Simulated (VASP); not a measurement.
Consider the following.

```
CELL_PARAMETERS angstrom
      2.83731     0.00000     0.00000
      0.00000     2.83731     0.00000
      0.00000     0.00000     2.83731
ATOMIC_POSITIONS crystal
  Ga 0.50000 0.50000 0.50000
  Co 0.00000 0.00000 0.00000
```

Calculation: PBEsol GGA, VASP's PBE PAW potentials (set 64) (plane waves; VASP). Numerical set-up: 480 eV cut-off, 16×16×16 Γ-centred mesh, first-order Methfessel-Paxton smearing of 0.10 eV, potentials Ga_d Co.

Each row applies one change to this cell, which was relaxed at other settings and keeps the small stress of the first row; at a fixed cut-off the stress holds a Pulay part, so it need not integrate to ΔE exactly. Stress is in GPa, positive when the cell is compressed.

```csv
change,ΔE (meV/atom),σxx,σyy,σzz,"largest shear component, with its sign (GPa)",largest force (eV/Å)
none,0.0,0.64,0.64,0.64,0.00,0.000
isotropic strain of +0.5 %,0.9,-2.30,-2.30,-2.30,0.00,0.000
isotropic strain of -0.5 %,2.4,3.82,3.82,3.82,0.00,0.000
isotropic strain of +1.0 %,4.8,-5.03,-5.03,-5.03,0.00,0.000
isotropic strain of -1.0 %,8.3,7.24,7.24,7.24,0.00,0.000
isotropic strain of +1.5 %,11.7,-7.55,-7.55,-7.55,0.00,0.000
isotropic strain of -1.5 %,17.8,10.92,10.92,10.92,0.00,0.000
isotropic strain of +2.0 %,21.3,-9.89,-9.89,-9.89,0.00,0.000
isotropic strain of -2.0 %,31.1,14.88,14.88,14.88,0.00,0.000
isotropic strain of +2.5 %,33.6,-12.04,-12.04,-12.04,0.00,0.000
isotropic strain of -2.5 %,48.5,19.14,19.14,19.14,0.00,0.000
isotropic strain of +3.0 %,48.2,-14.03,-14.03,-14.03,0.00,0.000
isotropic strain of -3.0 %,70.2,23.72,23.72,23.72,0.00,0.000
```

Failed runs are left out, and for metals the shear rows, which the mesh's noise covers.

The compound is CoGa in the CsCl type structure. The run is not spin-polarised, so no magnetic state was tried.
